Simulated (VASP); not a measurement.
## Al: a series in uniaxial stress along [001]

Wanted: the elastic response of Al to uniaxial stress along [001], with a fit that predicts a row left out.

Main program and level: VASP 6.6.1; PBEsol; plane waves and PAW (Al), in the first sound run; inputs show where later runs differ.

Most raw output is cut from this account.

## 1. The starting structure

It takes space group Fm-3m (No. 225, cubic). Conventional cell: a = 4.050 Å, b = 4.050 Å, c = 4.050 Å, α = 90.00°, β = 90.00°, γ = 90.00°. Nearest to Al lie 12 Al at 2.86 Å.

Coordinates:

```xyz
1
Lattice="0.0000 2.0250 2.0250 2.0250 0.0000 2.0250 2.0250 2.0250 0.0000" Properties=species:S:1:pos:R:3 pbc="T T T"
Al    0.0000    0.0000    0.0000
```

## 2. Relax the crystal, PBEsol

The series starts from the cell that this level prefers, so that zero strain is near zero stress.

This step took 2 runs in a row; the last is shown.

Level: PBEsol; plane waves and PAW (Al).

INCAR

```
SYSTEM = Al
PREC = Accurate
ENCUT = 450
EDIFF = 1E-07
NELM = 120
ISMEAR = 1
SIGMA = 0.15
LREAL = .FALSE.
ALGO = Normal
GGA = PS
NBANDS = 7
LASPH = .TRUE.
LORBIT = 11
LWAVE = .FALSE.
LCHARG = .FALSE.
KPAR = 8
IBRION = 2
NSW = 40
ISIF = 3
EDIFFG = -0.005
POTIM = 0.4
```

POSCAR

```
Al
1.0
    0.0000000000      2.0077469266      2.0077469266
    2.0077469266      0.0000000000      2.0077469266
    2.0077469266      2.0077469266      0.0000000000
Al
1
Direct
    0.0000000000      0.0000000000      0.0000000000
```

KPOINTS

```
Automatic mesh
0
Gamma
25 25 25
0 0 0
```

PAW data sets: Al (PBE family, release 64).

Launch:

```sh
$ mpirun -np 8 vasp_std
```

Elapsed: 3.2 s, on 8 MPI ranks of Intel Xeon 6975P-C (Granite Rapids), shared host; peak memory 1.1 GiB.

This run gave:

| Property | Result |
| --- | --- |
| energy(sigma→0) of the program | -4.0925 eV |
| stress, compression positive | xx, yy, zz 0.00, 0.00, 0.00 GPa |
| volume | 16.187 Å³ |
| ionic steps | 1 |

## 3. Strain across the axis, PBEsol

One member in full: the axis is strained by -1 %, and the two directions across it are strained alike until their mean stress is under 0.012 GPa or five steps are spent.

Level: PBEsol; plane waves and PAW (Al).

Changes to INCAR since step 2:

```diff
@@ -15,7 +15,7 @@
 LCHARG = .FALSE.
-KPAR = 8
-IBRION = 2
-NSW = 40
-ISIF = 3
-EDIFFG = -0.005
-POTIM = 0.4
+KPAR = 2
+IBRION = 1
+NSW = 25
+ISIF = 2
+EDIFFG = -0.004
+POTIM = 0.3
```

POSCAR

```
Al
1.0
    0.0000000000      2.0147740410      1.9876694570
    2.0147740410      0.0000000000      1.9876694570
    2.0147740410      2.0147740410      0.0000000000
Al
1
Direct
    0.0000000000      0.0000000000      0.0000000000
```

KPOINTS is that of step 2.

Launch:

```sh
$ mpirun -np 2 vasp_std
```

It took 17 s on 2 MPI ranks; peak memory 0.38 GiB.

This run gave:

```
energy(sigma→0) of the program : -4.0922 eV
stress, compression positive   : xx, yy, zz 0.01, 0.01, 0.75 GPa
ionic steps                    : 1
```

## 4. The whole series

The other members went through these steps as far as the tables show, with the same cutoff and, step by step, the same mesh; 14 runs are not shown. The session took 0.15 core hours (wall time by ranks) on a shared machine.

```csv
strain along the axis (%),strain across the axis (%),"stress along the axis, tension positive (GPa)",energy above the unstrained row (meV/atom)
-2.000,0.700,-1.659,1.533
-1.500,0.525,-1.193,0.808
-1.000,0.350,-0.746,0.331
-0.500,0.175,?,?
0,0.000,0.004,0.000
0.500,-0.175,0.366,0.098
1.000,-0.341,0.730,0.397
1.500,-0.494,1.114,0.856
2.000,-0.639,1.556,1.508
```

## 5. Stress from the known rows

A least-squares parabola through the 8 rows shown, with e the strain in %: stress = − 0.01201 e² + 0.7832 e − 0.005189 (GPa), r.m.s. residual 0.034 GPa.

For the withheld row, e = -0.5, the fit gives -0.400 GPa.

## 6. Prediction against calculation

The calculation gives -0.351 GPa, so the prediction is 0.049 GPa too low, within twice the residual of the fit.

Slopes at zero strain, from cubics through all rows: strain ratio -0.349, stress over strain 72 GPa.

## 7. Outcome

* error of the predicted stress: -0.049 GPa
* Poisson ratio: 0.349
* Young's modulus along the axis: 72 GPa

**Reading.** As a check, the curvature of the energy gives 71 GPa for the same modulus (energy per volume = E/2 × strain²), 2 % from the slope of the stress. These are static values: temperature and zero-point motion are left out. In a metal the slopes also depend on mesh and smearing, which were held through the series.

[Lines on the potential files, build, host, timing and source positions are cut from VASP's logs without a mark.]

[Logs are printed without paths, hosts, clocks, repeated set-up lines and the standing remarks that a program may print on its own settings, such as how far it seeks lower states.]

[Hosts, paths, dates, database ids (printed as entryN), source tags and the programs' standing remarks are cut or masked in the printed files.]

[In band tables of VASP the shares of atoms and orbitals are scaled to a sum of 1 inside the atoms' spheres.]
